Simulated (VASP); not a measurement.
HfSi2B4: relaxation of cell and atoms with PBE

The system is HfSi2B4.

```xyz
7
Lattice="4.1221 0.0000 0.0000 0.0000 4.1221 0.0000 0.0000 0.0000 5.8997" Properties=species:S:1:pos:R:3 pbc="T T T"
Hf    2.0611    2.0611    0.0000
Si    0.0000    0.0000    0.0000
Si    2.0611    2.0611    2.9498
B     0.0000    2.0611    1.5318
B     2.0611    0.0000    4.3678
B     0.0000    2.0611    4.3678
B     2.0611    0.0000    1.5318
```

The cell was built by a generator and needn't be a form met in nature.

```
Program                : VASP 6.6.1
Task                   : relaxation of cell and atoms
Functional             : PBE
Potentials or basis    : VASP PAW PBE potentials, release 64 (Hf_pv, Si, B)
Cutoff                 : 520 eV
k mesh                 : 4 × 4 × 3
Occupations            : gaussian, width 0.15 eV
Spin                   : no spin polarisation
Further INCAR settings : PREC = Normal; ALGO = Fast; EDIFF = 0.0001; IBRION = 2; EDIFFG = -0.08; NSW = 24; ISIF = 3
```

The relaxed volume is 10.89 Å³/atom. The relaxed cell is a = 3.856 Å, b = 3.856 Å, c = 5.128 Å, α = 90.00°, β = 90.00°, γ = 90.00°. The space group after relaxing (to 0.05 Å) is P4/mmm (No. 123) and the energy gained by relaxing is 623.1 meV/atom. The ionic steps are 13 and the pressure after relaxing is 0.0 GPa. The largest force after relaxing is 0.033 eV/Å. The band gap on the k mesh is none (metal or under the smearing width).

Forces on the atoms (eV/Å):
```
Hf   0.000  0.000  0.000
Si   0.000  0.000  0.000
Si   0.000  0.000  0.000
B    0.000  0.000 -0.033
B    0.000  0.000  0.033
B    0.000  0.000  0.033
B    0.000  0.000 -0.033
```

Stress tensor (GPa, compression positive):
```
-0.29  0.00  0.00
 0.00 -0.29  0.00
 0.00  0.00  0.47
```

Step by step:
| step | energy change (eV) | largest force (eV/Å) | pressure (GPa) | volume (Å³) |
| --- | --- | --- | --- | --- |
| 1 | 0.0000 | 0.6385 | -20.98 | 100.25 |
| 2 | -1.8211 | 2.2251 | 6.68 | 75.42 |
| 3 | -1.8558 | 2.0126 | 1.96 | 77.70 |
| 4 | -2.5653 | 1.7241 | 5.00 | 74.49 |
| 5 | -3.1932 | 0.7727 | 18.10 | 68.80 |
| 6 | -3.5644 | 0.0533 | 14.54 | 70.33 |
| 7 | -3.6816 | 0.8772 | 12.32 | 71.64 |
| 8 | -4.0749 | 0.7609 | 4.45 | 74.44 |
| 9 | -4.2659 | 0.6069 | -3.83 | 78.37 |
| 10 | -4.3289 | 0.4487 | -2.13 | 77.39 |
| 11 | -4.3558 | 0.1946 | 0.72 | 76.01 |
| 12 | -4.3567 | 0.2305 | 0.39 | 76.20 |
| 13 | -4.3620 | 0.0334 | -0.04 | 76.25 |

Final structure:
```xyz
7
Lattice="3.8561 0.0000 0.0000 0.0000 3.8561 0.0000 0.0000 0.0000 5.1278" Properties=species:S:1:pos:R:3 pbc="T T T"
Hf    1.9280    1.9280    5.1278
Si    0.0000    0.0000    5.1278
Si    1.9280    1.9280    2.5639
B     0.0000    1.9280    1.6934
B     1.9280    0.0000    3.4344
B     0.0000    1.9280    3.4344
B     1.9280    0.0000    1.6934
```

Levels at points of the mesh, in eV from the Fermi level:
| k point | band 13 | band 14 | band 15 | band 16 | band 17 | band 18 |
| --- | --- | --- | --- | --- | --- | --- |
| (0.00, 0.00, 0.00) | -2.86 | -1.18 | -0.85 | -0.85 | 0.49 | 0.56 |
| (0.50, 0.00, 0.00) | -2.22 | -1.10 | 0.62 | 0.66 | 0.87 | 1.23 |
| (0.50, 0.50, 0.00) | -3.85 | -3.08 | 0.19 | 0.70 | 2.51 | 3.60 |

It took 50 s on 4 MPI ranks on Intel(R) Xeon(R) Platinum 8488C (Sapphire Rapids), on a shared host, peak memory 0.16 GiB a rank.

Caveat: the k mesh is coarse (spacing up to 0.38 Å⁻¹), so the values aren't converged; the volume moved by over 15 % at a fixed basis, so the end points are rough; the relaxation stopped at a loose force limit of 0.08 eV/Å, so its end isn't a converged minimum. Spin-orbit coupling is left out, which matters for the levels of Hf.
